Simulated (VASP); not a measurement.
Data:

```
CELL_PARAMETERS angstrom
      2.29952    -3.98288     0.00000
      2.29952     3.98288     0.00000
      0.00000     0.00000     7.35423
ATOMIC_POSITIONS crystal
  Pb 0.00000 0.00000 0.00000
  I  0.33333 0.66667 0.25212
  I  0.66667 0.33333 0.74788
```

These are MS2 meta-GGA, VASP's PBE PAW potentials (set 64) (plane waves; VASP) values and carry that method's errors. Settings: 520 eV cut-off, 6×6×3 Γ-centred mesh, Gaussian smearing of 0.050 eV, potentials Pb_d I.

Q: Predict the energy per atom (σ→0).

A: 
The energy per atom (σ→0) comes out as 6.858 eV/atom.

Total energies compare only between runs with the same potentials, cut-off and functional.

The compound is PbI2 in the 1T layered structure. It was relaxed first, which changed the volume by +7 %.
